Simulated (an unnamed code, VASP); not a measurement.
# BAs (honeycomb BAs 3 layers, AA') in two plane-wave programs

Wanted: the spread between two codes on one cell, functional and k mesh. Of the first pair: The structure shown is the start of the unnamed-code relaxation below; VASP solves that cell, so the two are compared at the walk's first step.

Method: plane waves, with VASP 6.6.1 beside it; PBE with D3(BJ), in the unnamed code.

## Step 1: Starting point

The cell holds 6 atoms: 3 As and 3 B. Its edges and angles: a = 3.390 Å, b = 3.390 Å, c = 43.000 Å, α = 90.0°, β = 90.0°, γ = 120.0°. Vacuum lies along c.

## Step 2: unnamed code: relaxation, PBE with D3(BJ)

The unnamed code runs on its PAW soft_1 files.

The two programs are compared at the cell with which this relaxation starts, whose forces are those of its first step.

The input, input.yaml:

```yaml
crystal:
  lattice:
    - [3.39, 0.0, 0.0]
    - [-1.695, 2.9358261188, 0.0]
    - [0.0, 0.0, 43.0]
  atoms:
    - { symbol: As, position: [0.6666666667, 0.3333333333, 0.4302325581] }
    - { symbol: B, position: [0.3333333333, 0.6666666667, 0.4302325581] }
    - { symbol: As, position: [0.3333333333, 0.6666666667, 0.5] }
    - { symbol: B, position: [0.6666666667, 0.3333333333, 0.5] }
    - { symbol: As, position: [0.6666666667, 0.3333333333, 0.5697674419] }
    - { symbol: B, position: [0.3333333333, 0.6666666667, 0.5697674419] }
  periodic: [true, true, false]
kpoints:
  mp_grid: { grid: [12, 12, 1] }
hamiltonian:
  xc: pbe
  dispersion: d3bj
  pseudopotentials: { kind: paw, paw: { folder: soft_1 } }
scf:
  occupations: { method: fermi_dirac, width: 0.05 }
  convergence: { dr2_threshold: 1.0e-09 }
relax:
  f_tol: 0.004
  max_steps: 90
  cell: {}
output:
  write_potential: true
  write_density: true
  volumetric_format: npy
```

Command:

```
dft run input.yaml --threads 2 --pin off --max-ram 3072MiB --backend cpu --events-out ev --progress --plain --runs-dir out
```

Numbers of over 12 decimals in the logs are rounded to 6 here.

Log:

```text
Warning: relax.cell: scf.convergence.dr2_threshold = 1e-9 eV is looser than the 2.34374999901e-10 eV advised for a relaxation that steers and ends on the stress (1e-10 eV for each atom of the cell: 6, times the square of relax.cell.stress_2d_tol = 0.05 N/m over 16.0 Å (the atoms' height at the walk's start and 5 Å past either face), 3.125e-2 GPa, over a crystal's default 0.05). What an SCF threshold leaves in a stress goes as its square root, and in the free energy as the threshold itself, and one threshold admits the most on a small cell: [figures from the program's tests cut] Set scf.convergence.dr2_threshold to 2.34374999901e-10 eV or tighter. [rest of the remark cut]
Engine: dft, x86_64-unknown-linux-gnu
Pseudopotentials: kind: paw
Pseudopotential: As, paw, valence charge 15, recommended cutoff 420 eV (normal), soft_1/As.paw
Pseudopotential: B, paw, valence charge 3, recommended cutoff 420 eV (normal), soft_1/B.paw
Functional definition: PBE
  parameter kappa = 0.804
  parameter beta = 0.066725
  exchange = pbe_x(kappa = kappa, mu = beta*pi^2/3)
  correlation = pbe_c(beta = beta)
Crystal: 6 atoms, lattice volume = 427.955 Å³
Basis set: ecut = 420 eV, 8375 PW (Γ), exchange–correlation on 48×48×576 points (8 copies of the dense FFT grid, shifted against one another)
Bands: 33, of which v1, the nominal top of the filled ones, is band 27 counted from 1 (26 counted from 0)
Symmetry: 12 space group operations
Space group: P-6m2 (ITA 187), of the structure as read, at distance tolerance 7.5e-5 Å
k-points: 19 of 144 (time reversal used)
Non-local potential: As, projectors of the file, l = 0: 2, l = 1: 2, l = 2: 3, l = 3: 1
Non-local potential: B, projectors of the file, l = 0: 2, l = 1: 2, l = 2: 1
PAW form: soft (Blöchl's): semilocal exchange-correlation on the pseudo side does not see the compensation charge
PAW one-centre angular grid: As, 590 points (default); XC on 64 Gauss nodes
PAW one-centre angular grid: B, 110 points (default); XC on 64 Gauss nodes
Initial density: superposition of atomic densities (neutral atoms: chi_scale 0, normalization atom)
Initial wavefunctions: pseudopotential atomic-orbital guess
Functional: x = pbe(κ = 0.804, μ = 0.219515), c = pbe(β = 0.066725)
SCF iter   1: F=—  HF=-15036.506398 eV  |F-HF|=—  |Δ(HF+E_count)|=         —  Δρ=3.45e-2  dr2=6.94e0  ethr=3.10e-3  ⟨swp⟩=14.1  Hψ=3949  notcnv=0
preconditioner: auto → LDOS  [insulator: Δε(μ)=0.160 eV  Ē_g=9.744 eV  σ=0.050 eV  W_gap=0.54  n_scr=26 (ndim 8)  ℏωp=8.8 eV  f_vac=0.755  D(μ)=0.36/eV (n_scr^D=4)  ε∞_Penn≈1.8  β→1.0]
SCF iter   2: F=—  HF=-15037.377087 eV  |F-HF|=—  |Δ(HF+E_count)|=   8.71e-1  Δρ=3.50e-2  dr2=8.06e0  ethr=3.10e-3  ⟨swp⟩=6.3  Hψ=1825  notcnv=0  defer=14
preconditioner: auto → Resta (q_TF=auto, 1.932 Å⁻¹)  ε∞=1.8  [insulator: Δε(μ)=1.560 eV  Ē_g=9.772 eV  σ=0.050 eV  W_gap=1.00  n_scr=26 (ndim 8)  ℏωp=8.8 eV  f_vac=0.763  D(μ)=0.00/eV (n_scr^D=0)  ε∞_Penn≈1.8  vacuum switching on, ρ_ref=6.9e-3 e/Å³  β→0.5]
SCF iter   3: F=—  HF=-15034.755433 eV  |F-HF|=—  |Δ(HF+E_count)|=    2.62e0  Δρ=6.93e-3  dr2=1.97e-1  ethr=3.10e-3  ⟨swp⟩=5.1  Hψ=1489  notcnv=0  defer=18
SCF iter   4: F=—  HF=-15034.768299 eV  |F-HF|=—  |Δ(HF+E_count)|=   1.29e-2  Δρ=3.40e-3  dr2=2.63e-1  ethr=3.64e-4  ⟨swp⟩=5.8  Hψ=1496  notcnv=0  defer=17
SCF iter   5: F=—  HF=-15034.728745 eV  |F-HF|=—  |Δ(HF+E_count)|=   3.96e-2  Δρ=1.90e-3  dr2=2.85e-2  ethr=3.64e-4  ⟨swp⟩=4.5  Hψ=1180  notcnv=0  defer=15
SCF iter   6: F=—  HF=-15034.721692 eV  |F-HF|=—  |Δ(HF+E_count)|=   7.05e-3  Δρ=2.27e-4  dr2=1.93e-4  ethr=5.28e-5  ⟨swp⟩=3.2  Hψ=1115  notcnv=0  defer=15
SCF iter   7: F=—  HF=-15034.721769 eV  |F-HF|=—  |Δ(HF+E_count)|=   7.66e-5  Δρ=6.77e-5  dr2=6.26e-5  ethr=3.57e-7  ⟨swp⟩=4.0  Hψ=1391  notcnv=0  defer=15
SCF iter   8: F=—  HF=-15034.721770 eV  |F-HF|=—  |Δ(HF+E_count)|=   1.17e-6  Δρ=2.23e-5  dr2=5.31e-6  ethr=1.16e-7  ⟨swp⟩=2.5  Hψ=849  notcnv=0  defer=15
SCF iter   9: F=—  HF=-15034.721771 eV  |F-HF|=—  |Δ(HF+E_count)|=   1.37e-6  Δρ=3.91e-6  dr2=1.09e-7  ethr=9.83e-9  ⟨swp⟩=3.5  Hψ=1190  notcnv=0  defer=15
SCF iter  10: F=—  HF=-15034.721778 eV  |F-HF|=—  |Δ(HF+E_count)|=   6.77e-6  Δρ=2.34e-6  dr2=3.62e-8  ethr=2.01e-10  ⟨swp⟩=3.1  Hψ=1299  notcnv=0  defer=15
[...]
SCF iter   3: F=—  HF=-15035.119435 eV  |F-HF|=—  |Δ(HF+E_count)|=   7.03e-6  Δρ=5.07e-5  dr2=7.47e-6  ethr=8.99e-8  ⟨swp⟩=2.7  Hψ=909  notcnv=0
SCF iter   4: F=—  HF=-15035.119435 eV  |F-HF|=—  |Δ(HF+E_count)|=   3.70e-8  Δρ=7.31e-6  dr2=2.63e-7  ethr=1.38e-8  ⟨swp⟩=2.9  Hψ=935  notcnv=0
SCF iter   5: F=—  HF=-15035.119438 eV  |F-HF|=—  |Δ(HF+E_count)|=   3.53e-6  Δρ=1.43e-6  dr2=2.91e-8  ethr=4.88e-10  ⟨swp⟩=3.6  Hψ=1393  notcnv=0
SCF iter   6: F=—  HF=-15035.119438 eV  |F-HF|=—  |Δ(HF+E_count)|=   4.87e-9  Δρ=4.79e-7  dr2=3.15e-9  ethr=5.40e-11  ⟨swp⟩=2.6  Hψ=1189  notcnv=0
SCF iter   7: F=-15035.119438 eV  HF=-15035.119438 eV  |F-HF|=2.91e-11  |Δ(HF+E_count)|=  3.09e-11  Δρ=1.83e-7  dr2=1.95e-10  ethr=1.85e-12  ⟨swp⟩=11.3  Hψ=4253  notcnv=0
SCF 10 converged in 7 iterations: F = -15035.119438 eV  dr2 = 1.95e-10
relax step  10: F+E_penalty+E_count = -15035.11943808 eV  Δ(F+E_penalty+E_count) = -1.143e-5 eV  max|allowed force component| = 2.509e-4 eV/Å  Δτ_max = 0.0057 Å  P = +0.002 N/m  Ω = 423.074 Å³  energy of the carried Pulay correction = +4.695e-4 eV  fix = [c, alpha, beta]  reactions: c +0.000 N/m  (7 SCF iters, accepted)
Initial wavefunctions: pseudopotential atomic-orbital guess (no wavefunctions were taken with the density)
iter 1 solved again at ethr=1.17e-7 eV; its pass at ethr=3.10e-3 eV (dr2=6.29e-5 eV) is discarded
SCF iter   1: F=—  HF=-15035.119012 eV  |F-HF|=—  |Δ(HF+E_count)|=         —  Δρ=9.24e-6  dr2=4.72e-8  ethr=1.17e-7  ⟨swp⟩=6.5  Hψ=6434  notcnv=0
preconditioner: auto → Resta (q_TF=auto, 1.936 Å⁻¹)  ε∞=1.8  [insulator: Δε(μ)=0.724 eV  Ē_g=9.609 eV  σ=0.050 eV  W_gap=1.00  n_scr=26 (ndim 8)  ℏωp=8.8 eV  f_vac=0.715  D(μ)=0.00/eV (n_scr^D=0)  ε∞_Penn≈1.8  vacuum switching on, ρ_ref=6.7e-3 e/Å³]
SCF iter   2: F=—  HF=-15035.119016 eV  |F-HF|=—  |Δ(HF+E_count)|=   3.99e-6  Δρ=4.65e-6  dr2=1.25e-8  ethr=8.74e-11  ⟨swp⟩=4.1  Hψ=1789  notcnv=0
SCF iter   3: F=—  HF=-15035.119016 eV  |F-HF|=—  |Δ(HF+E_count)|=   5.77e-8  Δρ=9.00e-7  dr2=2.12e-9  ethr=2.32e-11  ⟨swp⟩=2.8  Hψ=945  notcnv=0
SCF iter   4: F=-15035.119016 eV  HF=-15035.119016 eV  |F-HF|=1.46e-11  |Δ(HF+E_count)|=   1.02e-9  Δρ=2.47e-7  dr2=6.69e-11  ethr=1.85e-12  ⟨swp⟩=16.4  Hψ=5028  notcnv=0
SCF 11 converged in 4 iterations: F = -15035.119016 eV  dr2 = 6.69e-11
relax step  11: F+E_penalty+E_count = -15035.11901649 eV  Δ(F+E_penalty+E_count) = +4.216e-4 eV  max|allowed force component| = 2.488e-4 eV/Å  Δτ_max = 0.0000 Å  P = -0.007 N/m  Ω = 423.074 Å³  fix = [c, alpha, beta]  reactions: c -0.000 N/m  stress off target by 6.55e-3 N/m on what of the cell is left free  SCF on the basis re-selected at this cell (its energy is not comparable with the rows above)  (4 SCF iters)
basis re-selected at this cell: Δ(F+E_penalty+E_count) = +4.216e-4 eV, ΔP = -0.009 N/m vs the last step (what re-selecting the basis moved, of the pressure what is left beyond the Pulay correction that the steps carried, after the strain that the cell walked since its last selection, with what the two solves' SCF thresholds leave and, on support functions, any second-order correction that the steps lacked; it is no m [...]
WARN: The output density's exchange-correlation potential varies sharply where the density is thin. Do not read a vacuum level from v_tot or v_xc, or from such a field of the output density. On a cell that repeats whose density bears no net charge and no dipole along the vacuum's axis use v_es (v_loc + v_h of the components); under efield.dipole_correction with no amplitude use v_es + v_field, which holds any externa [...]
SCF converged after 4 iterations
Free energy (F): -15035.119016 eV
Harris-Foulkes:  -15035.119016 eV  (|F-HF|=1.46e-11)
Internal energy: -15035.118950 eV  (E = F + TS)
E sigma→0 (E₀):  -15035.118983 eV
Entropy (-TS):   -0.000067 eV (-0.011 meV/atom)
Fermi energy:    -4.574704 eV
--- Per-component energies (eV) ---
  E_band       = -1477.221921
  E_kinetic    = 434.204471
  E_local      = -193994.918325  (includes V_loc(G=0)·N_el)
  E_nonlocal   = -1152.201819
  E_hartree    = 96957.401743
  E_xc         = -305.754741
  E_vxc        = -331.823137  (∫ρ·V_xc dr)
  E_paw        = -6276.570803  (= ΣΔE_a)
  E_vpaw       = -347.286164  (= ΣTr[D̂ρ^β])
  E_aug_tail   = 0.000003  (compensation charges beyond the density's cutoff)
  E_ewald      = 89303.867342
  E_disp       = -1.146821  (pairwise vdW)
  E_smearing   = -0.000067  (= −TS)
  E_closure    = 0.000000  (closes the sum)
  Σ components = -15035.119016   (vs F -15035.119016, Δ=0.00e0)
--- Forces (eV/Å), atoms counted from 1 ---
  atom   1  As    -0.00000000    -0.00000000     0.00005587
  atom   2  B      0.00000000    -0.00000000    -0.00024879
  atom   3  As     0.00000000     0.00000000     0.00000000
  atom   4  B      0.00000000     0.00000000     0.00000000
  atom   5  As     0.00000000    -0.00000000    -0.00005587
  atom   6  B      0.00000000    -0.00000000     0.00024879
  max |Σ_I F_I| component: 3.00e-16 eV/Å
--- 2D stress c σ (N/m, compression-positive) ---
       -0.006552      -0.000000       0.000000
        0.000000      -0.006552       0.000000
        0.000000       0.000000       0.000000
  P = ½ c Tr σ = -0.0066 N/m
--- Band table (eV; the first three rows and the last of 19) ---
  k-point 0: bands = [... 23 lower, -6.4518, -6.4518, -6.4309, -6.4309, -1.3036, -1.1876, -1.0795, -0.8991, ... 2 higher]
  k-point 1: bands = [... 23 lower, -7.0581, -6.7030, -6.6646, -6.6422, -1.1865, -1.0191, -0.9411, -0.8155, ... 2 higher]
  k-point 2: bands = [... 23 lower, -7.8017, -7.1983, -7.1573, -7.1324, -1.3169, -1.2184, -1.1432, -0.8073, ... 2 higher]
  k-point 18: bands = [... 23 lower, -10.9093, -5.2191, -5.2098, -4.9441, -4.2200, -3.9246, -3.8881, 0.5156, ... 2 higher]
  the weakly bound empty levels are not read free of the cell's end (no_gap_told)
--- Relaxed structure (10 steps of the walk, 10 accepted, 1 SCFs on fresh bases) ---
  F+E_penalty+E_count = -15035.11901649 eV   max|allowed force component| = 2.488e-4 eV/Å   (the final SCF, on the basis selected at the relaxed cell)
  cell:  # Å, volume = 423.0740 Å³
    - [3.370611, 0, 0.0]
    - [-1.685305, 2.919035, 0.0]
    - [0.0, 0.0, 43.0]
  atoms:
    - { symbol: As, position: [0.666667, 0.333333, 0.407108] }
    - { symbol: B, position: [0.333333, 0.666667, 0.406949] }
    - { symbol: As, position: [0.333333, 0.666667, 0.5] }
    - { symbol: B, position: [0.666667, 0.333333, 0.5] }
    - { symbol: As, position: [0.666667, 0.333333, 0.592892] }
    - { symbol: B, position: [0.333333, 0.666667, 0.593051] }
```

Wall time 82 s (2 threads of AMD EPYC 9R14 (Zen 4), shared host); peak memory 0.73 GiB.

## Step 3: VASP: single point, PBE with D3(BJ), start cell, pair 1

The same cell, functional, mesh and smearing now go to VASP, with its own data sets.

Lines of VASP's logs that name or quote its potential files are left out.

The input, INCAR:

```
SYSTEM = BAs
PREC = Accurate
ENCUT = 420
EDIFF = 1E-06
NELM = 120
ISMEAR = -1
SIGMA = 0.05
LREAL = .FALSE.
ALGO = Normal
GGA = PE
IVDW = 12
NBANDS = 18
LORBIT = 11
LWAVE = .FALSE.
LCHARG = .FALSE.
ISIF = 2
LDIPOL = .TRUE.
IDIPOL = 3
DIPOL = 0.5 0.5 0.5
LVHAR = .TRUE.
LASPH = .TRUE.
GGA_COMPAT = .FALSE.
EFERMI = MIDGAP
NELMDL = -8
KPAR = 2
```

The input, POSCAR:

```
BAs
1.0
    3.3900000000      0.0000000000      0.0000000000
   -1.6950000000      2.9358260000      0.0000000000
    0.0000000000      0.0000000000     43.0000000000
As B
3 3
Direct
    0.6666667234      0.3333334469      0.4302325581
    0.3333333901      0.6666667802      0.5000000000
    0.6666667234      0.3333334469      0.5697674419
    0.3333333901      0.6666667802      0.4302325581
    0.6666667234      0.3333334469      0.5000000000
    0.3333333901      0.6666667802      0.5697674419
```

The input, KPOINTS:

```
Automatic mesh
0
Gamma
12 12 1
0 0 0
```

PAW data sets: As and B (PBE family, release 64).

Command:

```
mpirun -np 2 vasp_std
```

Log:

```text
[banner, memory and clock lines left out]
running    2 mpi-ranks, on    1 nodes
 distrk:  each k-point on    1 cores,    2 groups
 distr:  one band on    1 cores,    1 groups

 POSCAR found type information on POSCAR AsB
 POSCAR found :  2 types and       6 ions
 LDA part: xc-table for (Slater+PW92), standard interpolation
 POSCAR, INCAR and KPOINTS ok, starting setup
 FFT: planning ... GRIDC
 FFT: planning ... GRID_SOFT
 FFT: planning ... GRID
 WAVECAR not read
 entering main loop
       N       E                     dE             d eps       ncg     rms          rms(c)
DAV:   1     0.169542636852E+03    0.16954E+03   -0.68792E+03   684   0.783E+02
DAV:   2    -0.124536945183E+02   -0.18200E+03   -0.17100E+03  1070   0.164E+02
DAV:   3    -0.325990346280E+02   -0.20145E+02   -0.20061E+02   838   0.696E+01
DAV:   4    -0.330569591043E+02   -0.45792E+00   -0.45686E+00   996   0.122E+01
DAV:   5    -0.330655893547E+02   -0.86303E-02   -0.86250E-02   954   0.146E+00
DAV:   6    -0.330658009797E+02   -0.21162E-03   -0.21161E-03  1054   0.227E-01
DAV:   7    -0.330658083712E+02   -0.73915E-05   -0.73919E-05   956   0.326E-02
DAV:   8    -0.330658087261E+02   -0.35492E-06   -0.35461E-06   904   0.614E-03    0.871E+00
DAV:   9    -0.313577787355E+02    0.17080E+01   -0.82167E+00   744   0.102E+01    0.433E+00
DAV:  10    -0.312102236801E+02    0.14756E+00   -0.27623E-01   936   0.300E+00    0.202E+00
DAV:  11    -0.311591828980E+02    0.51041E-01   -0.12414E-01   790   0.171E+00    0.356E-01
DAV:  12    -0.311590146720E+02    0.16823E-03   -0.58538E-03  1014   0.405E-01    0.144E-01
DAV:  13    -0.311587415366E+02    0.27314E-03   -0.22005E-03   826   0.213E-01    0.549E-02
DAV:  14    -0.311585945315E+02    0.14701E-03   -0.27464E-04   952   0.762E-02    0.331E-02
[...]
DAV:  19    -0.311591438518E+02   -0.37043E-04   -0.71175E-07   648   0.353E-03    0.176E-03
DAV:  20    -0.311591799055E+02   -0.36054E-04   -0.25560E-06   686   0.403E-03    0.105E-03
DAV:  21    -0.311591954205E+02   -0.15515E-04   -0.43094E-07   630   0.188E-03    0.632E-04
DAV:  22    -0.311592078707E+02   -0.12450E-04   -0.53027E-07   592   0.199E-03    0.327E-04
DAV:  23    -0.311592134073E+02   -0.55366E-05   -0.13633E-07   516   0.959E-04    0.237E-04
DAV:  24    -0.311592152837E+02   -0.18765E-05   -0.49746E-08   464   0.628E-04    0.953E-05
DAV:  25    -0.311592165201E+02   -0.12363E-05   -0.17184E-08   478   0.375E-04    0.807E-05
DAV:  26    -0.311592168171E+02   -0.29699E-06   -0.35580E-09   468   0.200E-04
   1 F= -.32600597E+02 E0= -.32599490E+02  d E =-.221504E-02
```

[end of part 1 of 2]

[Lines on the potential files, build, host, timing and source positions are cut from VASP's logs without a mark.]

[Logs are printed without paths, hosts, clocks, repeated set-up lines and the standing remarks that a program may print on its own settings, such as how far it seeks lower states.]

[Hosts, paths, dates, database ids (printed as entryN), source tags and the programs' standing remarks are cut or masked in the printed files.]

[VASP runs that did not converge can be left out without a line of their own.]
